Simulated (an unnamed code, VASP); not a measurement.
# Te2W (2H-WTe2 5 layers, 2H (AA')) in two plane-wave programs

Aim: how closely do two programs agree when they are given the same cell, functional and k mesh? Of the first pair: The structure shown is the start of the unnamed-code relaxation below; VASP solves that cell, so the two are compared at the walk's first step.

Calculated with the unnamed code; plane waves, with VASP 6.6.1 beside it; PBE with D3(BJ).

## Step 1: Starting point

The cell holds 15 atoms: 10 Te and 5 W. Its edges and angles: a = 3.550 Å, b = 3.550 Å, c = 97.218 Å, α = 90.0°, β = 90.0°, γ = 120.0°. Vacuum lies along c.

## Step 2: unnamed code: relaxation, PBE with D3(BJ)

The unnamed code runs on its default PAW (the set named soft_2) files.

The two programs are compared at the cell with which this relaxation starts, whose forces are those of its first step.

Contents of input.yaml:

```yaml
crystal:
  lattice:
    - [3.55, 0.0, 0.0]
    - [-1.775, 3.0743901834, 0.0]
    - [0.0, 0.0, 97.2181592161]
  atoms:
    - { symbol: Te, position: [0.3333333333, 0.6666666667, 0.3296709201] }
    - { symbol: W, position: [0.0, 0.0, 0.3501590258] }
    - { symbol: Te, position: [0.3333333333, 0.6666666667, 0.3706471315] }
    - { symbol: Te, position: [0.0, 0.0, 0.4045914072] }
    - { symbol: W, position: [0.3333333333, 0.6666666667, 0.4250795129] }
    - { symbol: Te, position: [0.0, 0.0, 0.4455676186] }
    - { symbol: Te, position: [0.3333333333, 0.6666666667, 0.4795118943] }
    - { symbol: W, position: [0.0, 0.0, 0.5] }
    - { symbol: Te, position: [0.3333333333, 0.6666666667, 0.5204881057] }
    - { symbol: Te, position: [0.0, 0.0, 0.5544323814] }
    - { symbol: W, position: [0.3333333333, 0.6666666667, 0.5749204871] }
    - { symbol: Te, position: [0.0, 0.0, 0.5954085928] }
    - { symbol: Te, position: [0.3333333333, 0.6666666667, 0.6293528685] }
    - { symbol: W, position: [0.0, 0.0, 0.6498409742] }
    - { symbol: Te, position: [0.3333333333, 0.6666666667, 0.6703290799] }
  periodic: [true, true, false]
kpoints:
  mp_grid: { grid: [12, 12, 1] }
hamiltonian:
  xc: pbe
  dispersion: d3bj
scf:
  occupations: { method: fermi_dirac, width: 0.05 }
  convergence: { dr2_threshold: 1.0e-09 }
relax:
  f_tol: 0.004
  max_steps: 90
  cell: {}
output:
  write_potential: true
  write_density: true
  volumetric_format: npy
```

On the command line:

```sh
> dft run input.yaml --threads 4 --pin off --max-ram 16384MiB --backend cpu --events-out ev --progress --plain --runs-dir out
```

Numbers of over 12 decimals in the logs are rounded to 6 here.

Output:

```text
Warning: relax.cell: scf.convergence.dr2_threshold = 1e-9 eV is looser than the 8.06809187999e-11 eV advised for a relaxation that steers and ends on the stress (1e-10 eV for each atom of the cell: 15, times the square of relax.cell.stress_2d_tol = 0.05 N/m over 43.1 Å (the atoms' height at the walk's start and 5 Å past either face), 1.160e-2 GPa, over a crystal's default 0.05). What an SCF threshold leaves in a stress goes as its square root, and in the free energy as the threshold itself, and one threshold admits the most on a small cell: [figures from the program's tests cut] Set scf.convergence.dr2_threshold to 8.06809187999e-11 eV or tighter. [rest of the remark cut]
Engine: dft, aarch64-unknown-linux-gnu
Pseudopotentials: kind: paw
Pseudopotential: Te, paw, valence charge 16, recommended cutoff 420 eV (normal), Te.paw
Pseudopotential: W, paw, valence charge 14, recommended cutoff 420 eV (normal), W.paw
Functional definition: PBE
  parameter kappa = 0.804
  parameter beta = 0.066725
  exchange = pbe_x(kappa = kappa, mu = beta*pi^2/3)
  correlation = pbe_c(beta = beta)
Crystal: 15 atoms, lattice volume = 1061.047 Å³
Basis set: ecut = 420 eV, 20479 PW (Γ), exchange–correlation on 48×48×1350 points (8 copies of the dense FFT grid, shifted against one another)
Bands: 138, of which v1, the nominal top of the filled ones, is band 115 counted from 1 (114 counted from 0)
Symmetry: 12 space group operations
Space group: P-6m2 (ITA 187), of the structure as read, at distance tolerance 1.0e-4 Å
k-points: 19 of 144 (time reversal used)
Non-local potential: Te, projectors of the file, l = 0: 2, l = 1: 2, l = 2: 2, l = 3: 2
Non-local potential: W, projectors of the file, l = 0: 3, l = 1: 2, l = 2: 2, l = 3: 1
PAW form: soft (Blöchl's): semilocal exchange-correlation on the pseudo side does not see the compensation charge
PAW one-centre angular grid: Te, 590 points (default); XC on 64 Gauss nodes
PAW one-centre angular grid: W, 590 points (default); XC on 64 Gauss nodes
Initial density: superposition of atomic densities (neutral atoms: chi_scale 0, normalization atom), corrected by the library's trained network
Initial wavefunctions: pseudopotential atomic-orbital guess
Functional: x = pbe(κ = 0.804, μ = 0.219515), c = pbe(β = 0.066725)
SCF iter   1: F=—  HF=-121729.862789 eV  |F-HF|=—  |Δ(HF+E_count)|=         —  Δρ=2.60e-3  dr2=1.43e-1  ethr=1.77e-3  ⟨swp⟩=12.0  Hψ=14815  notcnv=0  defer=20
preconditioner: auto → Resta (q_TF=auto, 2.115 Å⁻¹)  ε∞=3.5  [insulator: Δε(μ)=0.547 eV  Ē_g=6.881 eV  σ=0.050 eV  W_gap=0.99  n_scr=166 (ndim 8)  ℏωp=10.8 eV  f_vac=0.620  D(μ)=0.02/eV (n_scr^D=0)  ε∞_Penn≈3.5  vacuum switching on, ρ_ref=3.4e-3 e/Å³]
SCF iter   2: F=—  HF=-121729.877912 eV  |F-HF|=—  |Δ(HF+E_count)|=   1.51e-2  Δρ=1.67e-3  dr2=2.32e-1  ethr=6.24e-5  ⟨swp⟩=3.4  Hψ=5080  notcnv=0  defer=169
preconditioner: auto → LDOS  [insulator: Δε(μ)=0.488 eV  Ē_g=6.888 eV  σ=0.050 eV  W_gap=0.98  n_scr=166 (ndim 8)  ℏωp=10.8 eV  f_vac=0.620  D(μ)=0.03/eV (n_scr^D=2)  ε∞_Penn≈3.5  β→1.0]
SCF iter   3: F=—  HF=-121729.900101 eV  |F-HF|=—  |Δ(HF+E_count)|=   2.22e-2  Δρ=1.26e-3  dr2=2.77e-1  ethr=6.24e-5  ⟨swp⟩=3.4  Hψ=5595  notcnv=0  defer=171
SCF iter   4: F=—  HF=-121729.880328 eV  |F-HF|=—  |Δ(HF+E_count)|=   1.98e-2  Δρ=9.96e-4  dr2=4.78e-2  ethr=6.24e-5  ⟨swp⟩=3.2  Hψ=4169  notcnv=0  defer=170
SCF iter   5: F=—  HF=-121729.875119 eV  |F-HF|=—  |Δ(HF+E_count)|=   5.21e-3  Δρ=1.90e-4  dr2=1.12e-3  ethr=2.08e-5  ⟨swp⟩=3.0  Hψ=3752  notcnv=0  defer=170
SCF iter   6: F=—  HF=-121729.874812 eV  |F-HF|=—  |Δ(HF+E_count)|=   3.07e-4  Δρ=6.30e-5  dr2=6.38e-4  ethr=4.85e-7  ⟨swp⟩=3.7  Hψ=4816  notcnv=0  defer=170
SCF iter   7: F=—  HF=-121729.874807 eV  |F-HF|=—  |Δ(HF+E_count)|=   5.43e-6  Δρ=5.58e-5  dr2=4.37e-4  ethr=2.77e-7  ⟨swp⟩=2.7  Hψ=3440  notcnv=0  defer=170
SCF iter   8: F=—  HF=-121729.874776 eV  |F-HF|=—  |Δ(HF+E_count)|=   3.02e-5  Δρ=1.57e-5  dr2=2.79e-5  ethr=1.90e-7  ⟨swp⟩=2.8  Hψ=3384  notcnv=0  defer=170
SCF iter   9: F=—  HF=-121729.874803 eV  |F-HF|=—  |Δ(HF+E_count)|=   2.68e-5  Δρ=1.30e-5  dr2=9.34e-6  ethr=1.21e-8  ⟨swp⟩=2.9  Hψ=3924  notcnv=0  defer=170
SCF iter  10: F=—  HF=-121729.875196 eV  |F-HF|=—  |Δ(HF+E_count)|=   3.93e-4  Δρ=5.83e-6  dr2=7.87e-7  ethr=4.06e-9  ⟨swp⟩=2.8  Hψ=3385  notcnv=0  defer=170
[...]
E_disp       = -7.723164  (pairwise vdW)
  E_smearing   = -0.000027  (= −TS)
  E_closure    = -0.000000  (closes the sum)
  Σ components = -121732.084333   (vs F -121732.084333, Δ=0.00e0)
--- Forces (eV/Å), atoms counted from 1 ---
  atom   1  Te    -0.00000000    -0.00000000     0.00134494
  atom   2  W     -0.00000000     0.00000000    -0.00022368
  atom   3  Te     0.00000000    -0.00000000    -0.00107765
  atom   4  Te     0.00000000     0.00000000     0.00016684
  atom   5  W     -0.00000000    -0.00000000    -0.00005177
  atom   6  Te     0.00000000     0.00000000     0.00028617
  atom   7  Te     0.00000000    -0.00000000    -0.00216854
  atom   8  W      0.00000000     0.00000000    -0.00000000
  atom   9  Te     0.00000000    -0.00000000     0.00216854
  atom  10  Te     0.00000000     0.00000000    -0.00028617
  atom  11  W     -0.00000000    -0.00000000     0.00005177
  atom  12  Te     0.00000000     0.00000000    -0.00016684
  atom  13  Te     0.00000000    -0.00000000     0.00107765
  atom  14  W     -0.00000000     0.00000000     0.00022368
  atom  15  Te    -0.00000000    -0.00000000    -0.00134494
  max |Σ_I F_I| component: 8.33e-17 eV/Å
--- 2D stress c σ (N/m, compression-positive) ---
       -0.007799      -0.000000       0.000000
       -0.000000      -0.007799       0.000000
        0.000000       0.000000      -0.000000
  P = ½ c Tr σ = -0.0078 N/m
--- Band table (eV; the first three rows and the last of 19) ---
  k-point 0: bands = [... 111 lower, -4.7970, -4.6587, -4.5744, -4.5330, -1.5679, -1.5679, -1.5518, -1.5518, ... 19 higher]
  k-point 1: bands = [... 111 lower, -4.7196, -4.6824, -4.6584, -4.6473, -1.8795, -1.8726, -1.8570, -1.8328, ... 19 higher]
  k-point 2: bands = [... 111 lower, -5.0417, -5.0313, -5.0135, -4.9892, -2.6684, -2.6138, -2.5119, -2.4120, ... 19 higher]
  k-point 18: bands = [... 111 lower, -4.7913, -4.7010, -4.5998, -4.5229, -3.4327, -3.4319, -3.4318, -3.4200, ... 19 higher]
  the weakly bound empty levels are not read free of the cell's end (no_gap_told)
--- Relaxed structure (11 steps of the walk, 10 accepted, 1 SCFs on fresh bases) ---
  F+E_penalty+E_count = -121732.08433264 eV   max|allowed force component| = 2.169e-3 eV/Å   (the final SCF, on the basis selected at the relaxed cell)
  cell:  # Å, volume = 1032.5061 Å³
    - [3.501929, -2.6684972432984385e-18, 0]
    - [-1.750964, 3.032759, 0]
    - [0, 0, 97.2181592161]
  atoms:
    - { symbol: Te, position: [0.333333, 0.666667, 0.339920] }
    - { symbol: W, position: [-4.326167257495962e-18, -2.0395208157718868e-17, 0.358696] }
    - { symbol: Te, position: [0.333333, 0.666667, 0.377489] }
    - { symbol: Te, position: [-3.037197411223982e-18, -2.0395208157718865e-17, 0.410585] }
    - { symbol: W, position: [0.333333, 0.666667, 0.429355] }
    - { symbol: Te, position: [-1.2961698652419362e-18, -2.0395208157718865e-17, 0.448126] }
    - { symbol: Te, position: [0.333333, 0.666667, 0.481232] }
    - { symbol: W, position: [0, -2.0395208157718865e-17, 0.500000] }
    - { symbol: Te, position: [0.333333, 0.666667, 0.518768] }
    - { symbol: Te, position: [1.2961698652419408e-18, -2.0395208157718865e-17, 0.551874] }
    - { symbol: W, position: [0.333333, 0.666667, 0.570645] }
    - { symbol: Te, position: [3.0371974112239695e-18, -2.0395208157718862e-17, 0.589415] }
    - { symbol: Te, position: [0.333333, 0.666667, 0.622511] }
    - { symbol: W, position: [4.3261672574959816e-18, -2.0395208157718868e-17, 0.641304] }
    - { symbol: Te, position: [0.333333, 0.666667, 0.660080] }
```

Run time: 30 min. Hardware: 4 threads of Arm Neoverse V1, shared host; peak memory 3.9 GiB.

(Continued in part 2 of 2.)

[Lines on the potential files, build, host, timing and source positions are cut from VASP's logs without a mark.]

[Logs are printed without paths, hosts, clocks, repeated set-up lines and the standing remarks that a program may print on its own settings, such as how far it seeks lower states.]

[Hosts, paths, dates, database ids (printed as entryN), source tags and the programs' standing remarks are cut or masked in the printed files.]

[VASP runs that did not converge can be left out without a line of their own.]
